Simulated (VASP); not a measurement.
**VBiO4: structure and properties in VASP**

Aim: relax VBiO4, then compute properties on the relaxed cell. The steps: full relaxation (r2SCAN), density, ELF and potential (r2SCAN), bands along the symmetry lines (r2SCAN), total and projected DOS (r2SCAN) and bands along the symmetry lines (r2SCAN + SOC). The start is a computed cell from the Materials Project.

Main program and level: VASP 6.6.1; r2SCAN, spin-polarised from a ferromagnetic start; plane waves and PAW (V_sv, Bi_d, O), in the first sound run; inputs show where later runs differ.

Most raw output is cut from this account.

### Step 1. The structure

Before any relaxation, the start is as follows. It takes space group I4_1/a (No. 88, tetragonal). The conventional cell has a = 5.122 Å, b = 5.122 Å, c = 11.592 Å, α = 90.00°, β = 90.00°, γ = 90.00°. Nearest to V lie 4 O at 1.73 Å. Nearest to Bi lie 8 O at 2.42 to 2.47 Å. Nearest to O lie 1 V at 1.73 Å and 2 Bi at 2.42 to 2.47 Å. Farther neighbours and most contacts between anions are not listed.

As a file:

```cif
data_structure
_symmetry_space_group_name_H-M 'P 1'
_symmetry_Int_Tables_number 1
_cell_length_a 5.1221
_cell_length_b 5.1221
_cell_length_c 6.8346
_cell_angle_alpha 112.007
_cell_angle_beta 112.007
_cell_angle_gamma 90.000
_cell_volume 152.07
loop_
_atom_site_label
_atom_site_type_symbol
_atom_site_fract_x
_atom_site_fract_y
_atom_site_fract_z
_atom_site_occupancy
V1 V 0.50000 0.50000 0.00000 1
V2 V 0.25000 0.75000 0.50000 1
Bi3 Bi 0.00000 0.00000 0.00000 1
Bi4 Bi 0.75000 0.25000 0.50000 1
O5 O 0.43810 0.32910 0.15825 1
O6 O 0.07910 0.97016 0.65825 1
O7 O 0.57915 0.68810 0.65825 1
O8 O 0.72016 0.82915 0.15825 1
O9 O 0.02984 0.42085 0.34175 1
O10 O 0.17085 0.56190 0.84175 1
O11 O 0.31190 0.92090 0.34175 1
O12 O 0.67090 0.27984 0.84175 1
```

### Step 2. Full relaxation (r2SCAN)

The start need not lie at this functional's minimum. ISIF = 3 frees volume, shape and positions, and EDIFFG sets the threshold on forces and stress at which the search stops. r2SCAN adds the kinetic-energy density, costs more than a GGA and is run with LASPH.

INCAR reads:

```
SYSTEM = VBiO4
PREC = Accurate
ENCUT = 520
EDIFF = 1E-06
NELM = 100
ISMEAR = 0
SIGMA = 0.05
LREAL = .FALSE.
ALGO = Normal
METAGGA = R2SCAN
LASPH = .TRUE.
NBANDS = 73
ISPIN = 2
MAGMOM = 2 2 0 0 0 0 0 0 0 0 0 0
LMAXMIX = 4
LORBIT = 11
LWAVE = .FALSE.
LCHARG = .FALSE.
KPAR = 8
IBRION = 2
NSW = 60
ISIF = 3
EDIFFG = -0.01
```

POSCAR reads:

```
VBiO4
1.0
   -5.1221058400      0.0000000000      0.0000000000
    0.0000000000      5.1221058400      0.0000000000
    2.5610529200     -2.5610529200     -5.7960647000
V Bi O
2 2 8
Direct
    0.5000000000      0.5000000000      0.0000000000
    0.2500000000      0.7500000000      0.5000000000
    0.0000000000      0.0000000000      0.0000000000
    0.7500000000      0.2500000000      0.5000000000
    0.4380972400      0.3291035000      0.1582524100
    0.0791035000      0.9701551700      0.6582524100
    0.5791489100      0.6880972400      0.6582524100
    0.7201551700      0.8291489100      0.1582524100
    0.0298448300      0.4208510900      0.3417475900
    0.1708510900      0.5619027600      0.8417475900
    0.3119027600      0.9208965000      0.3417475900
    0.6708965000      0.2798448300      0.8417475900
```

KPOINTS reads:

```
Automatic mesh
0
Gamma
4 4 4
0 0 0
```

PAW data sets: V_sv, Bi_d and O (PBE family, release 64).

Run with:

```bash
> mpirun -np 8 vasp_std
```

Elapsed: 8.4 min, on 8 MPI ranks of Intel Xeon 6975P-C (Granite Rapids), shared host; peak memory 4.6 GiB.

The moments of the start collapse, so the state is non-magnetic; other starts or orders were not tried. The gap is read on the k-mesh alone, so it is an upper bound where the band edges lie off the mesh. The PAW data sets were made with PBE, which is usual practice but a small mismatch for other functionals. The run keeps the 8 symmetry operations of its start, so it cannot find a distortion of lower symmetry.

The steps of the relaxation:

```
step  energy less that of the first step (eV)  largest force (eV/Å)  pressure (GPa)  volume (Å³)
   1                                   0.0000                0.2111            0.15       152.07
   2                                  -0.0030                0.1713            1.06       152.33
   3                                  -0.0053                0.0294            0.70       152.22
   4                                  -0.0059                0.0159           -0.55       153.42
   5                                  -0.0068                0.0152           -0.02       152.90
   6                                  -0.0068                0.0154           -0.01       152.88
   7                                  -0.0068                0.0129            0.00       152.88
   8                                  -0.0069                0.0145           -0.01       152.85
   9                                  -0.0069                0.0063            0.06       152.83
```

| conventional cell, symmetrised | before | after | change |
| --- | --- | --- | --- |
| a (Å) | 5.122 | 5.129 | +0.1 % |
| b (Å) | 5.122 | 5.129 | +0.1 % |
| c (Å) | 11.592 | 11.619 | +0.2 % |
| volume (Å³/atom) | 12.67 | 12.74 | +0.5 % |

Final coordinates:

```xyz
12
Lattice="-5.1289 0.0000 0.0000 0.0000 5.1289 0.0000 2.5644 -2.5644 -5.8097" Properties=species:S:1:pos:R:3 pbc="T T T"
V    -2.5644    2.5644    0.0000
V     0.0000    2.5644   -2.9048
Bi    0.0000    0.0000    0.0000
Bi   -2.5644    0.0000   -2.9048
O    -1.8475    1.2876   -0.9183
O     1.2769    3.2814   -3.8231
O    -1.2769    1.8475   -3.8231
O    -3.2814    3.8413   -0.9183
O     0.7169    1.2876   -1.9865
O     1.2769    0.7169   -4.8914
O    -0.7169    3.8413   -1.9865
O    -1.2769   -0.7169   -4.8914
```

A gap read on the k-mesh alone can miss the band edges.

This step gave:

```yaml
electrons: 104
bands: 73
irreducible_k_points: 14
symmetry_operations: 8
free_energy_toten: -218.5215 eV
fermi_energy: 4.688 eV
pressure: 0.06012 GPa
metallic: no
valence_top_at_k: 0.5, 0.25, 0
conduction_bottom_at_k: 0.5, 0, 0
least_direct_gap_at_k: 0.5, 0, 0.25
scf_cycles_over_all_ionic_steps: 71
gap_on_the_k_mesh: 2.531 eV
least_direct_gap_on_the_k_mesh: 2.540 eV
```

The spin moment in the PAW sphere vanishes on all atoms.

It ends with a largest force of 0.006 eV/Å and a pressure of 0.06 GPa.

### Step 3. Density, ELF and potential (r2SCAN)

A single point on the relaxed cell gives a clean self-consistent state, with density, ELF and potential written out.

INCAR, as its differences from that of step 2:

```diff
@@ -17,7 +17,5 @@
 LWAVE = .FALSE.
-LCHARG = .FALSE.
-KPAR = 8
-IBRION = 2
-NSW = 60
-ISIF = 3
-EDIFFG = -0.01
+LCHARG = .TRUE.
+ISIF = 2
+LELF = .TRUE.
+LVHAR = .TRUE.
```

POSCAR reads:

```
VBiO4
1.0
   -5.1288868774      0.0000011281      0.0000000000
    0.0000011281      5.1288868774      0.0000000000
    2.5644428747     -2.5644440027     -5.8096790439
V Bi O
2 2 8
Direct
    0.5000000000      0.5000000000      0.0000000000
    0.2500000000      0.7500000000      0.5000000000
    0.0000000000      0.0000000000      0.0000000000
    0.7500000000      0.2500000000      0.5000000000
    0.4392454575      0.3300775793      0.1580624155
    0.0800775793      0.9688169581      0.6580624155
    0.5779848363      0.6892454575      0.6580624155
    0.7188169581      0.8279848363      0.1580624155
    0.0311830419      0.4220151637      0.3419375845
    0.1720151637      0.5607545425      0.8419375845
    0.3107545425      0.9199224207      0.3419375845
    0.6699224207      0.2811830419      0.8419375845
```

KPOINTS is that of step 2.

Run with:

```bash
> mpirun -np 8 vasp_std
```

It took 88 s on 8 MPI ranks; peak memory 1.6 GiB.

With spin, VASP writes an ELF for each channel.

Numbers from this step:

```yaml
scf_cycles: 17
bands: 80
free_energy_toten: -218.5228 eV
fermi_energy: 4.725 eV
pressure: 0.01175 GPa
least_direct_gap_on_the_k_mesh: 2.541 eV
```

Valence electrons inside each PAW sphere by angular momentum. Sphere charges, by row:

```csv
atom,s (e),p (e),d (e),tot (e)
V1,2.39,6.42,3.164,11.97
V2,2.39,6.42,3.164,11.97
Bi3,1.668,0.662,10.01,12.34
Bi4,1.668,0.662,10.01,12.34
O5,1.587,3.458,0,5.045
O6,1.587,3.458,0,5.045
O7,1.587,3.458,0,5.045
O8,1.587,3.458,0,5.045
O9,1.587,3.458,0,5.045
O10,1.587,3.458,0,5.045
O11,1.587,3.458,0,5.045
O12,1.587,3.458,0,5.045
```

Valence density in the ac plane of the conventional cell at fractional y = 0.000, with atoms of V and Bi within 0.2 Å of it. It is the smooth field of the valence electrons, not physical close to the nuclei.

Ten steps, logarithmic in the rise over the least value, from '_' (0 e/Å³) to '@' (12 e/Å³), each cell a mean:
```
%%##++::..__________..--**%%
++==::....________....::--++
::..................__....::
__........::----::..........
____....::++**##**--....____
______..==##@@@@%%++::______
______..--**%%%%##++::______
______..::==++++==--..______
__..::::::::::::::::::::..__
::::--====::....::--====--::
##++======::..__..--======**
@@%%==--::..______..::--##@@
@@##==..____________..::**@@
++--::..______________..--==
......________________......
________....::::......______
________..==**##++::..______
______..--##@@@@%%==::..____
__..::--==**%%@@##==--::..__
__..--======++++========::..
....--==--::....::--==--::..
--::::::....______..::::::--
##++--..____________..::++**
@@%%++::____________..==##@@
```
Columns run along a (5.1 Å), rows up along c (11.6 Å), edges of the conventional cell, whose origin can differ from the input's. Atoms in or near the plane, at fractional coordinates: V at (0.50, 0.25), V at (0.00, 0.50), Bi at (0.50, 0.75), Bi at (0.00, 0.00).

ELF of up spins in the ac plane of the conventional cell at fractional y = 0.000, with atoms of V and Bi within 0.2 Å of it. It is the smooth field of the valence electrons, not physical close to the nuclei.

Ten even steps from '0' (0.01) to '9' (0.78), each cell a mean:
```
45631000001554
65311100111256
21000000000012
00101234310110
01113555651110
00025545463000
00015544563000
00012455531100
02554222235531
13799610489851
54599620489745
87345300255358
87201000000158
32110000000113
01100000000110
00001110111000
00001255310000
00221588721210
03674578636751
04998433369972
03788510378851
32233200133323
56410000001355
54630000002554
```
Columns run along a (5.1 Å), rows up along c (11.6 Å), edges of the conventional cell, whose origin can differ from the input's. Atoms in or near the plane, at fractional coordinates: V at (0.50, 0.25), V at (0.00, 0.50), Bi at (0.50, 0.75), Bi at (0.00, 0.00).

Electrostatic potential energy in the ac plane of the conventional cell at fractional y = 0.000, with atoms of V and Bi within 0.2 Å of it. With pseudopotentials it is smooth inside the atoms' cores, unlike the true potential.

Values in eV, 24 rows by 14 columns, each cell a mean:
```
-83 -72 -33  -4   2   5   6   6   5   4  -1 -16 -57 -81
-43 -28  -8   0   3   5   6   6   5   4   2  -3 -19 -39
 -3  -1   1   3   3   3   3   3   3   3   3   2   0  -2
  4   4   4   3   1  -3  -9 -11  -6  -1   2   4   4   4
  6   5   4   1  -7 -33 -59 -63 -46 -16  -1   3   5   6
  6   5   4  -1 -20 -64 -83 -83 -77 -39  -5   2   5   6
  6   5   4  -1 -16 -57 -80 -82 -72 -33  -4   2   5   6
  6   5   5   2  -3 -19 -39 -44 -29  -8   0   4   5   6
  4   5   4   4   2   0  -2  -3  -1   1   3   4   5   4
 -3  -1   1   0   2   4   4   4   4   3   1   1   0  -2
-38 -25  -7  -1   3   5   6   6   6   4   1  -3 -16 -34
-65 -50 -20   0   4   6   6   6   6   5   2  -8 -38 -60
-59 -44 -17   0   4   6   6   6   6   5   3  -6 -33 -55
-24 -14  -2   3   5   6   6   6   6   6   4   1  -8 -21
  1   2   4   5   5   5   4   4   5   5   5   4   3   1
  5   5   6   5   3   1  -3  -4  -1   2   5   5   5   5
  6   6   5   4  -1 -16 -34 -38 -25  -6   2   5   6   6
  6   6   5   2  -8 -37 -60 -64 -49 -20   0   4   6   6
  6   6   5   2  -7 -32 -54 -59 -44 -16   0   4   6   6
  6   5   3   0  -2  -9 -21 -24 -14  -3  -1   2   5   6
  3   3   3   2   2   2   1   1   2   2   2   3   3   3
-11  -5   0   3   4   5   5   5   5   5   4   1  -3  -9
-64 -46 -16  -1   3   5   6   6   5   4   1  -7 -32 -59
-83 -78 -39  -5   2   5   6   6   5   3  -1 -20 -65 -83
```
Columns run along a (5.1 Å; values clipped at the 3rd and 97th percentile), rows up along c (11.6 Å), edges of the conventional cell, whose origin can differ from the input's. Atoms in or near the plane, at fractional coordinates: V at (0.50, 0.25), V at (0.00, 0.50), Bi at (0.50, 0.75), Bi at (0.00, 0.00).

In this run the pressure is 0.01 GPa, small enough to go on.

### Step 4. Bands along the symmetry lines (r2SCAN)

Levels along the symmetry lines show where the bands peak and cross; KPOINTS_OPT computes them in the converged potential.

INCAR, as its differences from that of step 3:

```diff
@@ -11,3 +11,3 @@
 LASPH = .TRUE.
-NBANDS = 73
+NBANDS = 89
 ISPIN = 2
@@ -17,5 +17,3 @@
 LWAVE = .FALSE.
-LCHARG = .TRUE.
-ISIF = 2
-LELF = .TRUE.
-LVHAR = .TRUE.
+LCHARG = .FALSE.
+KPAR = 8
```

POSCAR is that of step 3.

KPOINTS is that of step 3.

KPOINTS_OPT reads:

```
Line mode
12
Line-mode
Reciprocal
  0.00000000   0.00000000   0.00000000 GAMMA
  0.50000000   0.50000000  -0.50000000 X

  0.50000000   0.50000000  -0.50000000 X
  0.59742086   0.40257914  -0.50000000 Y

  0.59742086   0.40257914  -0.50000000 Y
  0.59742086   0.00000000  -0.29871043 S

  0.59742086   0.00000000  -0.29871043 S
  0.00000000   0.00000000   0.00000000 GAMMA

  0.00000000   0.00000000   0.00000000 GAMMA
  0.00000000   0.00000000   0.50000000 Z

  0.00000000   0.00000000   0.50000000 Z
  0.40257914   0.00000000   0.29871043 S1

  0.40257914   0.00000000   0.29871043 S1
  0.50000000   0.00000000   0.00000000 N

  0.50000000   0.00000000   0.00000000 N
  0.50000000   0.50000000  -0.25000000 P

  0.50000000   0.50000000  -0.25000000 P
  0.40257914   0.40257914   0.09742086 Y1

  0.40257914   0.40257914   0.09742086 Y1
  0.00000000   0.00000000   0.50000000 Z

  0.50000000   0.50000000  -0.50000000 X
  0.50000000   0.50000000  -0.25000000 P
```

Run with:

```bash
> mpirun -np 8 vasp_std
```

Run time: 9.2 min. Hardware: 8 MPI ranks; peak memory 5.7 GiB; 73 min of CPU time.

Spin-orbit coupling is off here; with elements this heavy it splits and shifts levels by tenths of an eV or more. The cell is typed on its shortest vectors, so the axes of tensors and the coordinates of k-points follow the printed cell and not the standard setting.

Numbers from this step:

```yaml
bands: 89
fermi_energy: 4.620 eV
pressure: 0.02918 GPa
least_gap_on_mesh_and_path: 2.430 eV
least_direct_gap_on_mesh_and_path: 2.508 eV
valence_top_at_k: 0.3182, 0.3182, -0.3182
conduction_bottom_at_k: 0.4888, 0, -0.2444
least_direct_gap_at_k: 0.4345, 0, -0.2172
```

Both spin channels agree. The electronic bands at the labelled points (eV, zero at the valence-band top; v1 is the highest filled band, c1 the lowest empty one):

```csv
point,v4,v3,v2,v1,c1,c2,c3,c4
Γ,-1.00,-0.78,-0.78,-0.54,2.67,3.12,3.37,3.63
0.45 of the way,-1.16,-1.06,-0.69,-0.22,2.80,2.95,3.03,3.32
X,-1.02,-1.02,-0.34,-0.34,3.04,3.04,3.29,3.29
0.55 of the way,-1.08,-0.98,-0.35,-0.35,2.93,3.10,3.30,3.33
Y,-1.12,-0.97,-0.38,-0.37,2.84,3.11,3.32,3.39
0.45 of the way,-1.05,-1.04,-0.62,-0.34,2.76,2.84,3.36,3.40
S,-1.00,-1.00,-0.63,-0.38,2.54,2.85,3.30,3.37
0.45 of the way,-1.08,-0.94,-0.81,-0.20,2.61,3.02,3.12,3.16
Γ,-1.00,-0.78,-0.78,-0.54,2.67,3.12,3.37,3.63
0.55 of the way,-1.14,-0.83,-0.83,-0.74,2.85,3.17,3.26,3.61
Z,-1.03,-1.03,-0.85,-0.85,3.20,3.20,3.28,3.28
0.55 of the way,-1.03,-0.92,-0.78,-0.69,2.94,2.98,3.31,3.31
S1,-1.00,-1.00,-0.63,-0.38,2.54,2.85,3.30,3.37
0.45 of the way,-1.17,-1.01,-0.61,-0.23,2.47,2.86,3.27,3.35
N,-1.19,-1.06,-0.58,-0.16,2.43,2.87,3.28,3.28
0.55 of the way,-1.24,-0.97,-0.56,-0.12,2.62,3.06,3.25,3.38
P,-1.01,-1.01,-0.34,-0.34,3.03,3.03,3.28,3.28
0.55 of the way,-1.09,-0.96,-0.40,-0.30,2.93,3.09,3.28,3.35
Y1,-1.12,-0.97,-0.38,-0.37,2.84,3.11,3.32,3.39
0.45 of the way,-0.93,-0.93,-0.71,-0.58,2.76,3.12,3.32,3.32
Z,-1.03,-1.03,-0.85,-0.85,3.20,3.20,3.28,3.28
jump to X,-1.02,-1.02,-0.34,-0.34,3.04,3.04,3.29,3.29
0.45 of the way,-1.01,-1.01,-0.34,-0.34,3.04,3.04,3.29,3.29
P,-1.01,-1.01,-0.34,-0.34,3.03,3.03,3.28,3.28
```

Of the projections kept (V, Bi, O), the largest for each band there; the rest of the weight can lie on other orbitals:

```
point      v4      v3      v2      v1      c1      c2      c3      c4
    Γ  O 0.69  O 0.94  O 0.94  O 0.89  V 0.79  V 0.76  V 0.76  V 0.69
    X  O 0.95  O 0.95  O 0.74  O 0.74  V 0.76  V 0.76  V 0.74  V 0.74
    Y  O 0.89  O 0.95  O 0.77  O 0.73  V 0.75  V 0.78  V 0.77  V 0.70
    S  O 0.94  O 0.91  O 0.84  O 0.70  V 0.80  V 0.77  V 0.75  V 0.78
    Γ  O 0.69  O 0.94  O 0.94  O 0.89  V 0.79  V 0.76  V 0.76  V 0.69
    Z  O 0.81  O 0.81  O 0.93  O 0.93  V 0.76  V 0.76  V 0.78  V 0.78
```

The path lowers the gap by 0.10 eV against the mesh alone, so a band edge lies off the mesh.

### Step 5. Total and projected DOS (r2SCAN)

A density of states needs more k-points than a total energy; ISMEAR = -5 takes tetrahedra, and LORBIT projects the states on the PAW spheres. The mesh is finer than in the run before.

INCAR, as its differences from that of step 4:

```diff
@@ -5,3 +5,3 @@
 NELM = 100
-ISMEAR = 0
+ISMEAR = -5
 SIGMA = 0.05
@@ -19 +19,2 @@
 KPAR = 8
+NEDOS = 2001
```

POSCAR is that of step 4.

KPOINTS reads:

```
Automatic mesh
0
Gamma
6 6 6
0 0 0
```

Run with:

```bash
> mpirun -np 8 vasp_std
```

Wall time 4.4 min (8 MPI ranks); peak memory 6.6 GiB.

Numbers from this step:

| Item | Value |
| --- | --- |
| irreducible k-points | 36 |
| free energy (TOTEN) | -218.5232 eV |
| Fermi energy | 4.512 eV |
| pressure | 0.02451 GPa |
| valence top at k | -0.3333, 0.3333, 0 |
| conduction bottom at k | 0.5, 0.1667, 0.1667 |
| least direct gap at k | 0.5, 0.1667, 0.1667 |
| gap on the k-mesh | 2.422 eV |
| least direct gap on the k-mesh | 2.514 eV |

The density of states has structure finer than the step of the table below, so its rows give means over 0.5 eV, whole bins alone (the curve runs from -12.0 to 4.02 eV). Peaks (eV: height): total -3.45: 18.7, -3.26: 16.5, -0.96: 14.3, 3.25: 15.1; O p -3.45: 9.78, -3.26: 8.97, -1.63: 8.26, -0.96: 9.84; V d -3.45: 4.24, 2.68: 5.24, 3.25: 9.99, 3.92: 4.39; Bi p -5.17: 0.921, -4.79: 0.891, -4.50: 0.697, 3.92: 0.813; Bi s -9.58: 4.64, -9.29: 5.44, -0.19: 0.809.

States under -12.0 eV and over 4.0 eV are left out; both spin channels agree and are summed. Density of states against energy, zero at the valence-band top; means over each step; 7 of 8 lines; values in states/eV/cell:

| energy (eV) | total | O p | V d | Bi p | Bi s | V p | V s |
| --- | --- | --- | --- | --- | --- | --- | --- |
| -10.5 | 0 | 0 | 0 | 0 | 0 | 0 | 0 |
| -10.0 | 0.634 | 0.0682 | 0.00898 | 4.5e-5 | 0.400 | 0.00214 | 6.2e-4 |
| -9.5 | 5.25 | 0.586 | 0.135 | 8.7e-4 | 3.20 | 0.0396 | 0.0199 |
| -9.0 | 2.12 | 0.251 | 0.0672 | 2.7e-4 | 1.23 | 0.0149 | 0.0346 |
| -8.5 | 0 | 0 | 0 | 0 | 0 | 0 | 0 |
| -8.0 | 0 | 0 | 0 | 0 | 0 | 0 | 0 |
| -7.5 | 0 | 0 | 0 | 0 | 0 | 0 | 0 |
| -7.0 | 0 | 0 | 0 | 0 | 0 | 0 | 0 |
| -6.5 | 0 | 0 | 0 | 0 | 0 | 0 | 0 |
| -6.0 | 0 | 0 | 0 | 0 | 0 | 0 | 0 |
| -5.5 | 1.07 | 0.474 | 0.191 | 0.0909 | 9.5e-4 | 0.0108 | 0.0104 |
| -5.0 | 9.70 | 4.39 | 1.58 | 0.771 | 0.0167 | 0.0989 | 0.117 |
| -4.5 | 6.43 | 3.02 | 1.00 | 0.429 | 0.0162 | 0.0707 | 0.0642 |
| -4.0 | 7.84 | 3.86 | 1.37 | 0.331 | 0.0384 | 0.100 | 0.0769 |
| -3.5 | 14.4 | 7.56 | 3.12 | 0.211 | 0.0699 | 0.179 | 0.237 |
| -3.0 | 13.0 | 7.29 | 1.80 | 0.172 | 0.0837 | 0.276 | 0.366 |
| -2.5 | 9.13 | 5.39 | 0.735 | 0.135 | 0.106 | 0.283 | 0.107 |
| -2.0 | 6.97 | 4.22 | 0.448 | 0.105 | 0.157 | 0.135 | 0.0435 |
| -1.5 | 10.4 | 6.74 | 0.421 | 0.110 | 0.248 | 0.114 | 0.0546 |
| -1.0 | 10.3 | 7.04 | 0.335 | 0.0728 | 0.204 | 0.108 | 0.0412 |
| -0.5 | 5.04 | 3.24 | 0.202 | 0.0316 | 0.432 | 0.0675 | 0.0138 |
| 0.0 | 1.67 | 1.01 | 0.0464 | 0.00779 | 0.241 | 0.0263 | 0.00142 |
| 0.5 | 0 | 0 | 0 | 0 | 0 | 0 | 0 |
| 1.0 | 0 | 0 | 0 | 0 | 0 | 0 | 0 |
| 1.5 | 0 | 0 | 0 | 0 | 0 | 0 | 0 |
| 2.0 | 0 | 0 | 0 | 0 | 0 | 0 | 0 |
| 2.5 | 2.79 | 0.263 | 1.89 | 0.232 | 0.00857 | 0.00354 | 0.00621 |
| 3.0 | 8.22 | 1.18 | 5.46 | 0.440 | 0.0278 | 0.0207 | 0.0130 |
| 3.5 | 5.75 | 0.936 | 3.70 | 0.283 | 0.0333 | 0.0294 | 0.00495 |

The gap on this mesh is 2.42 eV. In the top eV of the valence band the largest shares in the PAW spheres are O p 66 % and Bi s 7 %; in the lowest eV of the conduction band, V d 67 %, O p 14 % and Bi p 6 %. The rest lies in smaller channels or between the spheres.

[end of part 1 of 2]

[Lines on the potential files, build, host, timing and source positions are cut from VASP's logs without a mark.]

[Logs are printed without paths, hosts, clocks, repeated set-up lines and the standing remarks that a program may print on its own settings, such as how far it seeks lower states.]

[Hosts, paths, dates, database ids (printed as entryN), source tags and the programs' standing remarks are cut or masked in the printed files.]

[A measured line is paired with the nearest computed mode of its activity, which favours agreement.]

[In band tables of VASP the shares of atoms and orbitals are scaled to a sum of 1 inside the atoms' spheres.]
